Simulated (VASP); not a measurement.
# LuPb2 (P6/mmm) in VASP: single point with PBEsol

Aim: the single point of LuPb2 with PBEsol.

Everything below comes from runs of VASP 6.6.1. Logs are shortened: lines on timing, memory, paths and dates and some standing lists are left out, and cuts for length are marked.

## 1. The cell of the first run

The structure is hexagonal, space group P6/mmm (No. 191). Conventional cell: a = 5.379 Å, b = 5.379 Å, c = 3.312 Å, α = 90.00°, β = 90.00°, γ = 120.00°. Lu (site symmetry 6/mmm) has 2 Lu at 3.31 Å and 12 Pb at 3.52 Å within 4.4 Å. Pb (site symmetry -6m2) has 5 Pb at 3.11 to 3.31 Å and 6 Lu at 3.52 Å within 4.1 Å.

## 2. Single point, PBEsol

File INCAR:

```
SYSTEM = LuPb2
PREC = Accurate
ENCUT = 600
EDIFF = 1E-6
ISMEAR = 0
SIGMA = 0.1
LREAL = .False.
LASPH = .True.
NELM = 120
ALGO = Normal
ISIF = 2
LWAVE = .False.
LCHARG = .False.
GGA = PS
NBANDS = 34
GGA_COMPAT = .False.
```

File KPOINTS:

```
regular mesh
0
Gamma
  5 5 7
  0 0 0
```

File POSCAR:

```
LuPb2
1.0
    5.3791415410      0.0000000000      0.0000000000
   -2.6895707705      4.6584732250      0.0000000000
    0.0000000000      0.0000000000      3.3122461009
Lu Pb
1 2
Direct
    0.0000000000      0.0000000000      0.0000000000
    0.3333333333      0.6666666667      0.5000000000
    0.6666666667      0.3333333333      0.5000000000
```

Potentials or basis: VASP PAW PBE potentials, release 64 (Lu, Pb_d).

Started as:

```
cat potpaw_PBE.64/Lu/POTCAR potpaw_PBE.64/Pb_d/POTCAR > POTCAR
mpirun -np 1 vasp_std > vasp.out
```

OUTCAR:

```text
SYSTEM = LuPb2
   PREC = Accurate
   ENCUT = 600
   EDIFF = 1E-6
   ISMEAR = 0
   LREAL = .False.
   LASPH = .True.
   NELM = 120
   ISIF = 2
   GGA = PS

 ion  position               nearest neighbor table
   1  0.000  0.000  0.000-   2 3.52   3 3.52   2 3.52   3 3.52   2 3.52   2 3.52   3 3.52   3 3.52
                             3 3.52   3 3.52   2 3.52   2 3.52
   2  0.333  0.667  0.500-   3 3.11   3 3.11   3 3.11   1 3.52   1 3.52   1 3.52   1 3.52   1 3.52
                             1 3.52
   3  0.667  0.333  0.500-   2 3.11   2 3.11   2 3.11   1 3.52   1 3.52   1 3.52   1 3.52   1 3.52
                             1 3.52

  LATTYP: Found a hexagonal cell.
 ALAT       =     5.3791415410
 C/A-ratio  =     0.6157573798

  Lattice vectors:

 A1 = (   5.3791415410,   0.0000000000,   0.0000000000)
 A2 = (  -2.6895707705,   4.6584732250,   0.0000000000)
 A3 = (   0.0000000000,   0.0000000000,   3.3122461009)

Analysis of symmetry for initial positions (statically):
=====================================================================
 Subroutine PRICEL returns:
 Original cell was already a primitive cell.

 Routine SETGRP: Setting up the symmetry group for a
 hexagonal supercell.

 Subroutine GETGRP returns: Found 24 space group operations
 (whereof 24 operations were pure point group operations)
 out of a pool of 24 trial point group operations.

The static configuration has the point symmetry D_6h.

Analysis of symmetry for dynamics (positions and initial velocities):
=====================================================================
 Subroutine PRICEL returns:
 Original cell was already a primitive cell.

 Routine SETGRP: Setting up the symmetry group for a
 hexagonal supercell.

 Subroutine GETGRP returns: Found 24 space group operations
 (whereof 24 operations were pure point group operations)
 out of a pool of 24 trial point group operations.

The dynamic configuration has the point symmetry D_6h.

 Subroutine INISYM returns: Found 24 space group operations
 (whereof 24 operations are pure point group operations),
 and found     1 'primitive' translations

----------------------------------------------------------------------------------------

                                     Primitive cell

  volume of cell :      83.0002

  direct lattice vectors                    reciprocal lattice vectors
     5.379141541  0.000000000  0.000000000     0.185903270  0.107331303  0.000000000
    -2.689570771  4.658473225  0.000000000     0.000000000  0.214662605  0.000000000
     0.000000000  0.000000000  3.312246101     0.000000000  0.000000000  0.301909933

  length of vectors
     5.379141541  5.379141541  3.312246101     0.214662605  0.214662605  0.301909933

  position of ions in fractional coordinates (direct lattice)
     0.000000000  0.000000000  0.000000000
     0.333333333  0.666666667  0.500000000
     0.666666667  0.333333333  0.500000000

  ion indices of the primitive-cell ions
   primitive index   ion index
                 1           1
                 2           2
                 3           3

----------------------------------------------------------------------------------------

 KPOINTS: regular mesh

Automatic generation of k-mesh.
 Grid dimensions read from file:
 generate k-points for:    5    5    7

 Generating k-lattice:

  Cartesian coordinates                     Fractional coordinates (reciprocal lattice)
     0.037180654  0.021466261  0.000000000     0.200000000  0.000000000  0.000000000
     0.000000000  0.042932521  0.000000000     0.000000000  0.200000000  0.000000000
     0.000000000  0.000000000  0.043129990     0.000000000  0.000000000  0.142857143

  Length of vectors
     0.042932521  0.042932521  0.043129990

  Shift w.r.t. Gamma in fractional coordinates (k-lattice)
     0.000000000  0.000000000  0.000000000

 Subroutine IBZKPT returns following result:
 ===========================================

 Found     20 irreducible k-points:

 Following reciprocal coordinates:
            Coordinates               Weight
  0.000000  0.000000  0.000000      1.000000
  0.200000  0.000000  0.000000      6.000000
  0.400000  0.000000  0.000000      6.000000
  0.200000  0.200000  0.000000      6.000000
  0.400000  0.200000  0.000000      6.000000
  0.000000  0.000000  0.142857      2.000000
[... 12 lines left out ...]
  0.200000  0.200000  0.428571     12.000000
  0.400000  0.200000  0.428571     12.000000
   k-points           NKPTS =     20   k-points in BZ     NKDIM =     20   number of bands    NBANDS=     34
   number of dos      NEDOS =    301   number of ions     NIONS =      3
   total plane-waves  NPLWV =  64512
   dimension x,y,z NGX =    48 NGY =   48 NGZ =   28
   dimension x,y,z NGXF=    96 NGYF=   96 NGZF=   56
   ions per type =               1   2
   NGX,Y,Z   is equivalent  to a cutoff of  14.83, 14.83, 14.05 a.u.
   NGXF,Y,Z  is equivalent  to a cutoff of  29.67, 29.67, 28.11 a.u.
 SYSTEM =  LuPb2
   PREC   = accura    normal or accurate (medium, high low for compatibility)
   ISTART =      0    job   : 0-new  1-cont  2-samecut
   ICHARG =      2    charge: 1-file 2-atom 10-const
   ISPIN  =      1    spin polarized calculation?
   LNONCOLLINEAR =      F non collinear calculations
   LSORBIT =      F    spin-orbit coupling
   LASPH  =      T    aspherical Exc in radial PAW
   ENCUT  =  600.0 eV  44.10 Ry    6.64 a.u.  10.74 10.74  6.62*2*pi/ulx,y,z
   NELM   =    120;   NELMIN=  2; NELMDL= -5     # of ELM steps
   EDIFF  = 0.1E-05   stopping-criterion for ELM
   LREAL  =      F    real-space projection
   EDIFFG = 0.1E-04   stopping-criterion for IOM
   NSW    =      0    number of steps for IOM
   IBRION =     -1    ionic relax: 0-MD 1-quasi-New 2-CG
   NFREE  =      0    steps in history (QN), initial steepest desc. (CG)
   ISIF   =      2    stress and relaxation
   ISYM   =      2    0-nonsym 1-usesym 2-fastsym
   POTIM  = 0.5000    time-step for ionic-motion
   TEBEG  =    0.0;   TEEND  =   0.0 temperature during run
   PSTRESS=    0.0 pullay stress
   NELECT =      53.0000    total number of electrons
   NUPDOWN=      -1.0000    fix difference up-down
   EMIN   =  10.00;   EMAX   =-10.00  energy-range for DOS
   EFERMI =   0.00;   METHOD = LEGACY
   ISMEAR =     0;   SIGMA  =   0.10  broadening in eV -4-tet -1-fermi 0-gaus
   EFERMI_NEDOS =   21; number of points for ismear=-14 and -15
   IALGO  =     38    algorithm
   IMIX   =      4    mixing-type and parameters
     AMIX     =   0.40;   BMIX     =  1.00
     AMIX_MAG =   1.60;   BMIX_MAG =  1.00
  volume/ion in A,a.u.               =      27.67       186.70
  Fermi-wavevector in a.u.,A,eV,Ry     =   1.409744  2.664031 27.039939  1.987379
  Thomas-Fermi vector in A             =   2.531769
   LORBIT       =      0    0 simple, 1 ext, 2 COOP (PROOUT), +10 PAW based schemes
   GGA     = PS    functional components
   LHFCALC =     F    Hartree Fock is set to
   AEXX    =    0.0000 exact exchange contribution
   IVDW    =     0    specifies the selected vdW correction
   LEPSILON=     F    determine dielectric tensor
   LRPA    =     F    only Hartree local field effects (RPA)
 non-spin polarized calculation
 Gauss-broadening in eV      SIGMA  =   0.10
  energy-cutoff  :      600.00
  volume of cell :       83.00
 maximum number of plane-waves:      2797
 NGX is ok and might be reduce to    48
   NGX = 21   NGY = 21   NGZ = 13

 number of electron      52.9999991 magnetization

 Free energy of the ion-electron system (eV)
  ---------------------------------------------------
  ext. energy  EPLUGINS =         0.00000000
  ---------------------------------------------------
  free energy    TOTEN  =       -13.25407283 eV

  energy without entropy =      -13.24226593  energy(sigma->0) =      -13.24816938

 E-fermi :   6.4795     XC(G=0): -10.8572

 val. band max:        6.4657861621   @ k =   0.0000   0.0000   0.0000
 cond. band min:       6.5671709631   @ k =   0.4000   0.2000   0.1429
 fundamental gap:      0.1013848009
 Fermi energy:         6.4795483362

 k-point     1 :       0.0000    0.0000    0.0000
  band No.  band energies     occupation
      1     -50.6976      2.00000
      2     -21.3811      2.00000
      3     -21.3811      2.00000
      4     -21.0688      2.00000
      5     -10.6901      2.00000
      6     -10.4629      2.00000
[... 26 lines left out ...]
     33      11.0773      0.00000
     34      11.0773      0.00000

 k-point     2 :       0.2000    0.0000    0.0000
  band No.  band energies     occupation
      1     -50.6976      2.00000
      2     -21.3823      2.00000
      3     -21.3812      2.00000
      4     -21.0689      2.00000
      5     -10.6808      2.00000
      6     -10.5418      2.00000
[... 26 lines left out ...]
     33      11.3775      0.00000
     34      11.6318      0.00000

 k-point     3 :       0.4000    0.0000    0.0000
  band No.  band energies     occupation
      1     -50.6976      2.00000
      2     -21.3841      2.00000
      3     -21.3814      2.00000
      4     -21.0689      2.00000
      5     -10.6603      2.00000
      6     -10.6190      2.00000
[... 26 lines left out ...]
     33      12.1471      0.00000
     34      12.5072      0.00000

 k-point     4 :       0.2000    0.2000    0.0000
  band No.  band energies     occupation
      1     -50.6976      2.00000
      2     -21.3834      2.00000
      3     -21.3817      2.00000
      4     -21.0689      2.00000
      5     -10.6675      2.00000
      6     -10.5979      2.00000
[... 26 lines left out ...]
     33      12.3869      0.00000
     34      12.6830      0.00000

 k-point     5 :       0.4000    0.2000    0.0000
  band No.  band energies     occupation
      1     -50.6976      2.00000
      2     -21.3839      2.00000
      3     -21.3822      2.00000
      4     -21.0689      2.00000
      5     -10.6615      2.00000
      6     -10.6313      2.00000
[... 473 lines left out ...]
 k-point    18 :       0.4000    0.0000    0.4286
  band No.  band energies     occupation
      1     -50.6816      2.00000
      2     -21.4304      2.00000
      3     -21.3426      2.00000
      4     -21.3416      2.00000
      5     -10.5641      2.00000
      6     -10.5611      2.00000
[... 26 lines left out ...]
     33      10.4078      0.00000
     34      11.1774      0.00000

 k-point    19 :       0.2000    0.2000    0.4286
  band No.  band energies     occupation
      1     -50.6816      2.00000
      2     -21.4305      2.00000
      3     -21.3423      2.00000
      4     -21.3417      2.00000
      5     -10.5873      2.00000
      6     -10.5225      2.00000
[... 26 lines left out ...]
     33       9.9878      0.00000
     34      11.8248      0.00000

 k-point    20 :       0.4000    0.2000    0.4286
  band No.  band energies     occupation
      1     -50.6816      2.00000
      2     -21.4302      2.00000
      3     -21.3426      2.00000
      4     -21.3420      2.00000
      5     -10.6235      2.00000
      6     -10.5325      2.00000
[... 26 lines left out ...]
     33      11.4640      0.00000
     34      11.5889      0.00000

------------------------ aborting loop because EDIFF is reached ----------------------------------------

  FORCE on cell =-STRESS in cart. coord.  units (eV):
  Direction    XX          YY          ZZ          XY          YZ          ZX
  --------------------------------------------------------------------------------------
  -------------------------------------------------------------------------------------
  Total        0.6953524      0.6953524      0.5805952      0.0000000      0.0000000      0.0000000
  in kB       13.4225905     13.4225905     11.2073991      0.0000000      0.0000000      0.0000000
  external PRESSURE =      12.6841934 kB  Pullay stress =       0.0000000 kB

 VOLUME and BASIS-vectors are now :
 -----------------------------------------------------------------------------
  energy-cutoff  :      600.00
  volume of cell :       83.00
      direct lattice vectors                 reciprocal lattice vectors
     5.379141541  0.000000000  0.000000000     0.185903270  0.107331303  0.000000000
    -2.689570771  4.658473225  0.000000000     0.000000000  0.214662605  0.000000000
     0.000000000  0.000000000  3.312246101     0.000000000  0.000000000  0.301909933

 POSITION                                       TOTAL-FORCE (eV/Angst)
 -----------------------------------------------------------------------------------
      0.00000      0.00000      0.00000        -0.000000      0.000000      0.000000
     -0.00000      3.10565      1.65612        -0.000000     -0.000000      0.000000
      2.68957      1.55282      1.65612         0.000000      0.000000      0.000000
 -----------------------------------------------------------------------------------
    total drift:                               -0.000000      0.000000     -0.000000

  FREE ENERGIE OF THE ION-ELECTRON SYSTEM (eV)
  ---------------------------------------------------
  free  energy   TOTEN  =       -13.2540728290 eV

  energy  without entropy=      -13.2422659340  energy(sigma->0) =      -13.24816938
```

Run time: 2.7 min. Hardware: 1 thread of Intel Xeon 8481C, shared host; peak memory 0.28 GiB.

What came out:

```yaml
Free_energy: -13.2541 eV
Pressure: 1.3 GPa
Band_gap_on_the_k_mesh: zero (an odd number of electrons rules out a gap without spin polarisation)
```

Levels at points of the mesh, in eV from the Fermi level:
| k point | band 25 | band 26 | band 27 | band 28 | band 29 | band 30 |
| --- | --- | --- | --- | --- | --- | --- |
| (0.00, 0.00, 0.00) | -3.30 | -1.55 | -0.01 | -0.01 | 2.44 | 3.71 |

Caveat: the PAW data sets were made with another functional, which shifts forces and pressure a little; spin-orbit coupling is left out, which moves the levels of the heavy elements.

The gap in the log of VASP goes by the Fermi energy; the results here count the filled bands.